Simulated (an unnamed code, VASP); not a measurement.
# Cross-check of HfTeS between VASP and the unnamed code

One calculation is typed for both programs; each brings its own data sets. How far apart do they land? The cell is taken from a series of runs on this material, whose earlier steps may have relaxed, scaled, displaced or heated it; both programs get it as it stands.

Program: the unnamed code. Level of theory: plane waves, with VASP 6.6.1 beside it; PBEsol. Results are calculated unless marked as measured.

### 1. Set-up

The cell holds 3 atoms: 1 Hf, 1 S and 1 Te. Its edges and angles: a = 3.734 Å, b = 3.819 Å, c = 30.000 Å, α = 90.0°, β = 90.0°, γ = 119.3°. Vacuum lies along c.

### 2. VASP: zone-centre phonons, PBEsol

Second derivatives magnify differences that forces hide, and they need a tight electronic threshold.

Lines of VASP's logs that name or quote its potential files are left out.

Input file INCAR:

```
SYSTEM = HfTeS
PREC = Accurate
ENCUT = 500
EDIFF = 1E-08
NELM = 120
ISMEAR = 1
SIGMA = 0.2
LREAL = .FALSE.
ALGO = Normal
GGA = PS
NBANDS = 17
LASPH = .TRUE.
LORBIT = 11
LWAVE = .FALSE.
LCHARG = .FALSE.
ISIF = 2
IBRION = 8
GGA_COMPAT = .FALSE.
NELMDL = -8
KPAR = 2
```

Input file POSCAR:

```
HfTeS
1.0
    3.7343976054      0.0000000000      0.0000000000
   -1.8671988027      3.3311056898      0.0000000000
    0.0000000000      0.0000000000     30.0000000000
Hf S Te
1 1 1
Direct
    0.0003699689      0.0007399379      0.3389977068
    0.3306763658      0.6613527317      0.3812905447
    0.6689536651      0.3379073303      0.2763784153
```

Input file KPOINTS:

```
Automatic mesh
0
Gamma
15 15 1
0 0 0
```

The projector-augmented-wave data sets are Hf_pv, S and Te (PBE family, release 64).

Started as:

```console
mpirun -np 2 vasp_std
```

Numbers of over 12 decimals in the logs are rounded to 6 here.

Output:

```text
[banner, memory and clock lines left out]
running    2 mpi-ranks, on    1 nodes
 distrk:  each k-point on    1 cores,    2 groups
 distr:  one band on    1 cores,    1 groups

 POSCAR found type information on POSCAR HfS Te
 POSCAR found :  3 types and       3 ions
|                                                                             |
|               ----> ADVICE to this user running VASP <----                  |
|                                                                             |
|     You enforced a specific xc type in the INCAR file but a different       |
|     [... a line on the potential file left out ...]
|     I HOPE YOU KNOW WHAT YOU ARE DOING!                                     |
|                                                                             |

 LDA part: xc-table for (Slater+PW92), standard interpolation
 POSCAR, INCAR and KPOINTS ok, starting setup
 FFT: planning ... GRIDC
 FFT: planning ... GRID_SOFT
 FFT: planning ... GRID
 WAVECAR not read
 entering main loop
       N       E                     dE             d eps       ncg     rms          rms(c)
DAV:   1     0.103073912537E+03    0.10307E+03   -0.86591E+03  2712   0.867E+02
DAV:   2    -0.101815992391E+02   -0.11326E+03   -0.11050E+03  2886   0.157E+02
DAV:   3    -0.229837363065E+02   -0.12802E+02   -0.12743E+02  3165   0.526E+01
DAV:   4    -0.232468732686E+02   -0.26314E+00   -0.26183E+00  3391   0.905E+00
DAV:   5    -0.232511972065E+02   -0.43239E-02   -0.43229E-02  3392   0.100E+00
DAV:   6    -0.232512553009E+02   -0.58094E-04   -0.58091E-04  3440   0.103E-01
DAV:   7    -0.232504440989E+02    0.81120E-03   -0.97049E-06  3352   0.122E-02
DAV:   8    -0.232512562891E+02   -0.81219E-03   -0.17838E-07  3456   0.150E-03    0.465E+01
DAV:   9    -0.220394504175E+02    0.12118E+01   -0.38919E+00  2521   0.880E+00    0.330E+01
DAV:  10    -0.219954303520E+02    0.44020E-01   -0.18520E+00  2847   0.713E+00    0.838E+00
DAV:  11    -0.219188456588E+02    0.76585E-01   -0.44236E-01  2797   0.345E+00    0.168E+00
DAV:  12    -0.219156797281E+02    0.31659E-02   -0.52682E-02  2804   0.118E+00    0.609E-01
DAV:  13    -0.219152774318E+02    0.40230E-03   -0.41520E-03  2985   0.369E-01    0.170E-01
DAV:  14    -0.219151361554E+02    0.14128E-03   -0.36023E-04  3144   0.108E-01    0.957E-02
[...]
DAV:  24    -0.219158322611E+02   -0.81150E-05   -0.19369E-07  2753   0.995E-04    0.454E-04
DAV:  25    -0.219158371419E+02   -0.48808E-05   -0.94896E-08  2606   0.747E-04    0.223E-04
DAV:  26    -0.219158406100E+02   -0.34681E-05   -0.10430E-07  2587   0.693E-04    0.421E-04
DAV:  27    -0.219158410657E+02   -0.45570E-06   -0.12275E-09  2647   0.152E-04    0.133E-04
DAV:  28    -0.219158417179E+02   -0.65217E-06   -0.80000E-09  2175   0.224E-04    0.791E-05
DAV:  29    -0.219158417944E+02   -0.76511E-07    0.69919E-11  2615   0.614E-05    0.343E-05
DAV:  30    -0.219158418805E+02   -0.86122E-07   -0.24839E-10  2138   0.663E-05    0.197E-05
DAV:  31    -0.219158418869E+02   -0.64390E-08    0.31919E-10  2253   0.207E-05
   1 F= -.21915842E+02 E0= -.21916418E+02  d E =0.172859E-02
 Linear response reoptimize wavefunctions to high precision
DAV:   1    -0.219158418929E+02   -0.59654E-08    0.32235E-10  2197   0.174E-05
DAV:   2    -0.219158418929E+02    0.90949E-12    0.33565E-10  1829   0.514E-06
 Linear response DOF=           9
 Linear response progress:
  Degree of freedom:   1/  9
       N       E                     dE             d eps       ncg     rms          rms(c)
RMM:   1    -0.217456247840E+00   -0.21746E+00    0.42593E+00  4049   0.130E+01
RMM:   2    -0.222813653699E+00   -0.53574E-02   -0.41320E-02  5834   0.131E+00    0.589E-01
RMM:   3    -0.222450112312E+00    0.36354E-03   -0.21311E-03  8298   0.222E-01    0.236E-01
RMM:   4    -0.222080283779E+00    0.36983E-03   -0.19850E-04  8216   0.772E-02    0.156E-01
RMM:   5    -0.221727780682E+00    0.35250E-03   -0.47656E-05  8363   0.437E-02    0.119E-02
RMM:   6    -0.221712631727E+00    0.15149E-04   -0.57278E-06  8518   0.120E-02    0.926E-03
[...]
force on displaced ion       1 direction 3 :  -0.000   0.544 -14.957
 Linear response progress:
  Degree of freedom:   4/  9
       N       E                     dE             d eps       ncg     rms          rms(c)
RMM:   1    -0.104129096821E+00   -0.10413E+00    0.45692E-02  9603   0.186E+00
RMM:   2    -0.104164193713E+00   -0.35097E-04   -0.37790E-03  6458   0.342E-01    0.519E-01
RMM:   3    -0.104462819446E+00   -0.29863E-03   -0.46739E-04  6674   0.110E-01    0.307E-01
RMM:   4    -0.105057086655E+00   -0.59427E-03   -0.36877E-04  6550   0.894E-02    0.255E-02
RMM:   5    -0.104885444935E+00    0.17164E-03   -0.29838E-05  6788   0.265E-02    0.139E-02
RMM:   6    -0.104860098539E+00    0.25346E-04   -0.34878E-06  7282   0.879E-03    0.563E-03
RMM:   7    -0.104893579227E+00   -0.33481E-04   -0.12297E-06  6451   0.509E-03    0.224E-03
RMM:   8    -0.104882614141E+00    0.10965E-04   -0.91969E-08  6739   0.160E-03    0.130E-03
RMM:   9    -0.104882368482E+00    0.24566E-06   -0.25238E-08  7447   0.519E-04    0.412E-04
RMM:  10    -0.104880458302E+00    0.19102E-05   -0.27630E-08  6609   0.336E-04    0.110E-04
RMM:  11    -0.104880305582E+00    0.15272E-06   -0.34734E-08  7453   0.108E-04    0.400E-05
[...]
RMM:   1    -0.139429084272E+00   -0.13943E+00    0.42015E-02  5439   0.179E+00
RMM:   2    -0.138618018746E+00    0.81107E-03   -0.30888E-03  3683   0.309E-01    0.454E-01
RMM:   3    -0.138565261644E+00    0.52757E-04   -0.59670E-04  3892   0.107E-01    0.254E-01
RMM:   4    -0.138680309885E+00   -0.11505E-03   -0.18040E-04  4068   0.521E-02    0.382E-02
RMM:   5    -0.138628949865E+00    0.51360E-04   -0.13269E-05  3972   0.168E-02    0.223E-02
RMM:   6    -0.138598038243E+00    0.30912E-04   -0.20559E-06  3900   0.637E-03    0.874E-03
RMM:   7    -0.138592066194E+00    0.59720E-05   -0.39742E-07  3870   0.301E-03    0.178E-03
RMM:   8    -0.138598633590E+00   -0.65674E-05   -0.15566E-07  3876   0.141E-03    0.150E-03
RMM:   9    -0.138595827844E+00    0.28057E-05   -0.10714E-07  3960   0.105E-03    0.688E-04
RMM:  10    -0.138593930511E+00    0.18973E-05    0.12797E-09  3789   0.327E-04    0.320E-04
RMM:  11    -0.138591677326E+00    0.22532E-05   -0.94818E-08  4075   0.527E-04    0.113E-04
RMM:  12    -0.138591447244E+00    0.23008E-06   -0.55923E-08  4137   0.279E-04    0.776E-05
RMM:  13    -0.138590788587E+00    0.65866E-06   -0.20820E-08  4180   0.268E-04    0.480E-05
RMM:  14    -0.138590754793E+00    0.33794E-07    0.44969E-09  4161   0.109E-04    0.425E-05
RMM:  15    -0.138590833505E+00   -0.78712E-07   -0.93212E-09  4280   0.130E-04    0.161E-05
RMM:  16    -0.138590823916E+00    0.95890E-08    0.45008E-08  4063   0.511E-05    0.608E-06
 first order change of Fermi-energy  -0.15588E+01
 force on displaced ion       2 direction 3 :  -0.000   0.278  -8.104
 Linear response progress:
  Degree of freedom:   7/  9
       N       E                     dE             d eps       ncg     rms          rms(c)
RMM:   1    -0.409702325456E-01   -0.40970E-01    0.28861E-02  9393   0.888E-01
RMM:   2    -0.418858156838E-01   -0.91558E-03   -0.17490E-03  7230   0.196E-01    0.236E-01
RMM:   3    -0.419768659360E-01   -0.91050E-04   -0.17492E-04  6894   0.669E-02    0.147E-01
RMM:   4    -0.421736076697E-01   -0.19674E-03   -0.71129E-05  6671   0.444E-02    0.106E-02
RMM:   5    -0.421475934186E-01    0.26014E-04   -0.44958E-06  7110   0.111E-02    0.623E-03
RMM:   6    -0.421361338312E-01    0.11460E-04   -0.75406E-07  6988   0.454E-03    0.191E-03
RMM:   7    -0.421374457540E-01   -0.13119E-05   -0.50905E-08  7209   0.138E-03    0.131E-03
RMM:   8    -0.421357512052E-01    0.16945E-05   -0.85033E-09  7006   0.552E-04    0.451E-04
RMM:   9    -0.421359205511E-01   -0.16935E-06   -0.58182E-08  7404   0.185E-04    0.228E-04
RMM:  10    -0.421360093077E-01   -0.88757E-07   -0.16310E-08  7343   0.740E-05    0.100E-04
RMM:  11    -0.421359858962E-01    0.23412E-07    0.10844E-09  7470   0.285E-05    0.110E-05
RMM:  12    -0.421359641525E-01    0.21744E-07   -0.70662E-09  7450   0.148E-05    0.978E-06
RMM:  13    -0.421359540527E-01    0.10100E-07   -0.21152E-08  6711   0.100E-05    0.163E-06
RMM:  14    -0.421359546765E-01   -0.62386E-09   -0.18141E-08  5667   0.743E-06    0.441E-07
 first order change of Fermi-energy  -0.78186E-03
 force on displaced ion       3 direction 1 :  -2.808  -0.002   0.002
 Linear response progress:
  Degree of freedom:   8/  9
       N       E                     dE             d eps       ncg     rms          rms(c)
RMM:   1    -0.416574230310E-01   -0.41657E-01    0.31340E-02  5326   0.890E-01
RMM:   2    -0.425946606665E-01   -0.93724E-03   -0.17813E-03  4035   0.197E-01    0.240E-01
RMM:   3    -0.426901918433E-01   -0.95531E-04   -0.17711E-04  3859   0.677E-02    0.150E-01
RMM:   4    -0.428945914489E-01   -0.20440E-03   -0.74121E-05  3733   0.454E-02    0.107E-02
RMM:   5    -0.428680749539E-01    0.26516E-04   -0.45075E-06  3982   0.114E-02    0.644E-03
RMM:   6    -0.428570580116E-01    0.11017E-04   -0.71819E-07  3926   0.453E-03    0.218E-03
RMM:   7    -0.428577426536E-01   -0.68464E-06   -0.50716E-08  4079   0.128E-03    0.143E-03
RMM:   8    -0.428568971301E-01    0.84552E-06   -0.33607E-08  4048   0.536E-04    0.686E-04
RMM:   9    -0.428563983343E-01    0.49880E-06   -0.38348E-08  4109   0.214E-04    0.176E-04
RMM:  10    -0.428566583425E-01   -0.26001E-06   -0.10044E-08  4106   0.893E-05    0.120E-04
RMM:  11    -0.428566117674E-01    0.46575E-07    0.17295E-08  4074   0.364E-05    0.122E-05
RMM:  12    -0.428565856645E-01    0.26103E-07    0.83967E-09  3959   0.162E-05    0.872E-06
RMM:  13    -0.428565698661E-01    0.15798E-07    0.29300E-10  3811   0.138E-05    0.278E-06
RMM:  14    -0.428565725763E-01   -0.27102E-08    0.47564E-09  3779   0.910E-06    0.413E-06
 first order change of Fermi-energy  -0.19628E-01
 force on displaced ion       3 direction 2 :  -0.000  -2.841   0.209
 Linear response progress:
  Degree of freedom:   9/  9
       N       E                     dE             d eps       ncg     rms          rms(c)
RMM:   1    -0.796590038486E-01   -0.79659E-01    0.54347E-02  5276   0.947E-01
RMM:   2    -0.800427859408E-01   -0.38378E-03   -0.23373E-03  4110   0.233E-01    0.500E-01
RMM:   3    -0.799714434915E-01    0.71342E-04   -0.25705E-04  3753   0.809E-02    0.301E-01
RMM:   4    -0.800544037986E-01   -0.82960E-04   -0.10166E-04  3614   0.447E-02    0.444E-02
RMM:   5    -0.800298105363E-01    0.24593E-04   -0.17428E-05  3717   0.197E-02    0.134E-02
RMM:   6    -0.800221932983E-01    0.76172E-05   -0.14303E-06  3928   0.601E-03    0.801E-03
RMM:   7    -0.800149034151E-01    0.72899E-05   -0.61593E-07  4012   0.327E-03    0.258E-03
RMM:   8    -0.800192288379E-01   -0.43254E-05   -0.49730E-08  3877   0.126E-03    0.185E-03
RMM:   9    -0.800204942208E-01   -0.12654E-05   -0.77128E-09  4121   0.466E-04    0.120E-03
RMM:  10    -0.800211977101E-01   -0.70349E-06   -0.15778E-08  3873   0.346E-04    0.362E-04
RMM:  11    -0.800225694456E-01   -0.13717E-05   -0.10288E-08  3874   0.242E-04    0.163E-04
RMM:  12    -0.800232482309E-01   -0.67879E-06   -0.11550E-08  4185   0.215E-04    0.150E-04
RMM:  13    -0.800240422640E-01   -0.79403E-06   -0.21058E-08  4266   0.250E-04    0.572E-05
RMM:  14    -0.800241102621E-01   -0.67998E-07    0.14390E-09  4231   0.833E-05    0.298E-05
RMM:  15    -0.800242054464E-01   -0.95184E-07   -0.48336E-09  4272   0.611E-05    0.142E-05
RMM:  16    -0.800241623144E-01    0.43132E-07    0.10340E-08  4313   0.555E-05    0.316E-05
RMM:  17    -0.800241584662E-01    0.38482E-08   -0.12139E-08  4005   0.269E-05    0.580E-06
 first order change of Fermi-energy  -0.71562E+00
 force on displaced ion       3 direction 3 :  -0.000   0.199  -9.157
 Linear response finished
```

Parts of OUTCAR (step 2):

```text
ion  position               nearest neighbor table
   1  0.000  0.001  0.339-   2 2.52   2 2.52   2 2.54   3 2.88   3 2.88   3 2.90
   2  0.331  0.661  0.381-   1 2.52   1 2.52   1 2.54
   3  0.669  0.338  0.276-   1 2.88   1 2.88   1 2.90

  LATTYP: Found a base centered orthorhombic cell.
 ALAT       =     3.7343976054
 B/A-ratio  =     1.7840123317
 C/A-ratio  =     8.0334241744

 Subroutine GETGRP returns: Found  2 space group operations
 (whereof  2 operations were pure point group operations)

The static configuration has the point symmetry C_1h.

 Found     64 irreducible k-points:

   k-points           NKPTS =     64   k-points in BZ     NKDIM =     64   number of bands    NBANDS=     17

   dimension x,y,z NGX =    28 NGY =   28 NGZ =  224
   dimension x,y,z NGXF=    56 NGYF=   56 NGZF=  448

   ENCUT  =  500.0 eV  36.75 Ry    6.06 a.u.   6.81  6.96 54.70*2*pi/ulx,y,z

   NELECT =      22.0000    total number of electrons

 k-points in reciprocal lattice and weights: Automatic mesh
   0.00000000  0.00000000  0.00000000       0.004
   0.06666667  0.00000000  0.00000000       0.018
   0.13333333  0.00000000  0.00000000       0.018
   0.20000000  0.00000000  0.00000000       0.018
   0.26666667  0.00000000  0.00000000       0.018
   0.33333333  0.00000000  0.00000000       0.018
   0.40000000  0.00000000  0.00000000       0.018
   0.46666667 -0.00000000  0.00000000       0.018
   0.00000000  0.06666667  0.00000000       0.009
[...]
0.00000000  0.46666667  0.00000000       0.009
   0.06666667  0.46666667  0.00000000       0.009

 average (electrostatic) potential at core
       1 -45.8720       2 -94.6019       3 -96.4568

  Total       -0.3539389     -1.4239850     -0.0885870      0.0000000      0.0027713      0.0000000
  in kB       -1.5195279     -6.1134419     -0.3803211      0.0000000      0.0118978      0.0000000
  external PRESSURE =      -2.6710970 kB  Pullay stress =       0.0000000 kB

  energy-cutoff  :      500.00
  volume of cell :      373.19
      direct lattice vectors                 reciprocal lattice vectors
     3.734397605  0.000000000  0.000000000     0.267780806  0.150100311  0.000000000
    -1.867198803  3.331105690  0.000000000     0.000000000  0.300200622  0.000000000
     0.000000000  0.000000000 30.000000000     0.000000000  0.000000000  0.033333333

 POSITION                                       TOTAL-FORCE (eV/Angst)
 -----------------------------------------------------------------------------------
     -0.00000      0.00246     10.16993         0.000000     -0.000291      0.022462
     -0.00000      2.20304     11.43872        -0.000000      0.000940     -0.036896
      1.86720      1.12561      8.29135        -0.000000     -0.000649      0.014435
 -----------------------------------------------------------------------------------
    total drift:                                0.000000      0.000217      0.000053

 Eigenvectors and eigenvalues of the dynamical matrix
 ----------------------------------------------------

   1 f  =    8.479864 THz    53.280554 2PiTHz  282.857802 cm-1    35.069882 meV
             X         Y         Z           dx          dy          dz
     -0.000000  0.002465 10.169931    -0.000000    0.033754   -0.405295
     -0.000000  2.203036 11.438716     0.000000   -0.089571    0.908837
      1.867199  1.125605  8.291352    -0.000000    0.005228    0.023703

   2 f  =    6.785189 THz    42.632597 2PiTHz  226.329527 cm-1    28.061272 meV
             X         Y         Z           dx          dy          dz
     -0.000000  0.002465 10.169931     0.278616   -0.000000   -0.000000
     -0.000000  2.203036 11.438716    -0.949063    0.000000    0.000000
      1.867199  1.125605  8.291352     0.147147   -0.000000   -0.000000

   3 f  =    6.728726 THz    42.277834 2PiTHz  224.446150 cm-1    27.827764 meV
             X         Y         Z           dx          dy          dz
     -0.000000  0.002465 10.169931    -0.000000   -0.277457   -0.030160
     -0.000000  2.203036 11.438716     0.000000    0.944734    0.091063
      1.867199  1.125605  8.291352    -0.000000   -0.145582   -0.010011

   4 f  =    5.305023 THz    33.332443 2PiTHz  176.956523 cm-1    21.939803 meV
             X         Y         Z           dx          dy          dz
     -0.000000  0.002465 10.169931     0.000000   -0.016138    0.553528
     -0.000000  2.203036 11.438716    -0.000000   -0.016803    0.266189
      1.867199  1.125605  8.291352    -0.000000    0.027757   -0.788313

   5 f  =    2.722925 THz    17.108645 2PiTHz   90.827017 cm-1    11.261110 meV
             X         Y         Z           dx          dy          dz
     -0.000000  0.002465 10.169931    -0.000000   -0.627124   -0.022753
     -0.000000  2.203036 11.438716    -0.000000   -0.065292    0.001569
      1.867199  1.125605  8.291352     0.000000    0.775404    0.026086

   6 f  =    2.699743 THz    16.962987 2PiTHz   90.053743 cm-1    11.165236 meV
             X         Y         Z           dx          dy          dz
     -0.000000  0.002465 10.169931     0.628370   -0.000000    0.000000
     -0.000000  2.203036 11.438716     0.064272   -0.000000   -0.000000
      1.867199  1.125605  8.291352    -0.775255    0.000000    0.000000

   7 f/i=    0.000605 THz     0.003802 2PiTHz    0.020184 cm-1     0.002502 meV
             X         Y         Z           dx          dy          dz
     -0.000000  0.002465 10.169931     0.000000   -0.129940   -0.714868
     -0.000000  2.203036 11.438716     0.000000   -0.055095   -0.303007
      1.867199  1.125605  8.291352     0.000000   -0.109764   -0.604304

   8 f/i=    0.002325 THz     0.014608 2PiTHz    0.077551 cm-1     0.009615 meV
             X         Y         Z           dx          dy          dz
     -0.000000  0.002465 10.169931    -0.000000    0.715156   -0.129920
     -0.000000  2.203036 11.438716    -0.000000    0.303108   -0.055238
      1.867199  1.125605  8.291352    -0.000000    0.603911   -0.109715

   9 f/i=    0.003788 THz     0.023799 2PiTHz    0.126344 cm-1     0.015665 meV
             X         Y         Z           dx          dy          dz
     -0.000000  0.002465 10.169931     0.726308    0.000000    0.000000
     -0.000000  2.203036 11.438716     0.308461    0.000000    0.000000
      1.867199  1.125605  8.291352     0.614270    0.000000    0.000000

 ELASTIC MODULI CONTR FROM IONIC RELAXATION (kBar)
 Direction    XX          YY          ZZ          XY          YZ          ZX
 --------------------------------------------------------------------------------
 XX         -98.0703    -60.9647   -128.6535      0.0000     48.6102     -0.0000
 YY         -60.9647    -86.9386   -121.9741      0.0000    -36.8022     -0.0000
 ZZ        -128.6535   -121.9741   -218.7444      0.0000      4.3022     -0.0000
 XY           0.0000      0.0000      0.0000    -21.3484      0.0000     45.0484
 YZ          48.6102    -36.8022      4.3022      0.0000   -122.0628     -0.0000
 ZX          -0.0000     -0.0000     -0.0000     45.0484     -0.0000   -101.7080
 --------------------------------------------------------------------------------
```

(Continued in part 2 of 2.)

[Lines on the potential files, build, host, timing and source positions are cut from VASP's logs without a mark.]

[Logs are printed without paths, hosts, clocks, repeated set-up lines and the standing remarks that a program may print on its own settings, such as how far it seeks lower states.]

[Hosts, paths, dates, database ids (printed as entryN), source tags and the programs' standing remarks are cut or masked in the printed files.]

[VASP runs that did not converge can be left out without a line of their own.]
